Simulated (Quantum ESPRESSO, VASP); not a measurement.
Zn (P6_3/mmc, 2 atoms in the cell) computed with different codes at matched settings

Self-consistent single point.

```yaml
crystal:
  lattice:
    - [1.33000, -2.30363, 0.00000]
    - [1.33000, 2.30363, 0.00000]
    - [0.00000, 0.00000, 4.95000]
  atoms:
    - { symbol: Zn, position: [0.33333, 0.66667, 0.25000] }
    - { symbol: Zn, position: [0.66667, 0.33333, 0.75000] }
```

Shared settings, as Quantum ESPRESSO writes them: occupations = smearing; smearing = fd; degauss = 0.0036749 Ry; K_POINTS = automatic 5 5 3 0 0 0. Potentials and cutoffs stand in the table.

```csv
code,model,pressure (GPa),cutoff
VASP,"PBE, VASP's PBE PAW potentials (set 64)",0.91,300 eV
Quantum ESPRESSO,"PBE, PSlibrary PAW (PBE) pseudopotentials",-1.46,50 Ry
```

The spread over the programs that give each value: pressure within 2.37 GPa.

On the base mesh (14 14 7 0 0 0) the same programs gave: Quantum ESPRESSO pressure -2.27 GPa; VASP pressure 0.13 GPa.

The values differ from the base mesh's, so the mesh still matters here: the table compares the programs at equal mesh and smearing.

The cutoffs differ, and no cutoff test is shown for either program. Either stress may hold a Pulay error, so the spread can't be put down to the potentials or programs alone.

The starting cell has typed, rounded lattice constants, without a prior relaxation at this level.

Left out of this page: unnamed code, GPAW, Elk and SIESTA (not drawn, or without a comparable value); ABINIT and FLEUR (with a known weakness of the program).
